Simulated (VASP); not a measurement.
Rb (bcc) is relaxed at rising pressure, each step from the one before. Symmetry mostly holds the structure type, and other phases were not tried. Real Rb leaves bcc for other structures under pressure, so the rows at high pressure describe a hypothetical bcc crystal. The mesh follows the cell, and a change of mesh leaves a small step in the series.

```cif
data_Rb
_chemical_formula_sum 'Rb1'
_space_group_name_H-M_alt 'P 1'
_space_group_IT_number 1
_cell_length_a 4.82798
_cell_length_b 4.82798
_cell_length_c 4.82798
_cell_angle_alpha 109.471
_cell_angle_beta 109.471
_cell_angle_gamma 109.471
loop_
_space_group_symop_operation_xyz
  'x, y, z'
loop_
_atom_site_label
_atom_site_type_symbol
_atom_site_fract_x
_atom_site_fract_y
_atom_site_fract_z
_atom_site_occupancy
Rb1 Rb 0.00000 0.00000 0.00000 1
```

All values below come from PBEsol GGA, VASP's PBE PAW potentials (set 64) (plane waves; VASP). Settings: 500 eV cut-off, Γ-centred meshes (9×9×9 at 0 GPa, denser under pressure as listed), first-order Methfessel-Paxton smearing of 0.10 eV, potentials Rb_sv.

```csv
P (GPa),V (Å³/atom),H − H(0) (eV/atom),space group,gap on the mesh (eV),k-mesh
0,86.63,0.000,Im-3m,0.00,9×9×9
5,47.54,1.874,Im-3m,0.00,11×11×11
10,37.56,3.187,Im-3m,0.00,12×12×12
20,26.88,5.137,Im-3m,0.00,14×14×14
30,21.76,6.628,Im-3m,0.00,15×15×15
45,18.49,8.481,Im-3m,0.00,15×15×15
```

Pressures at which the relaxation failed are left out.
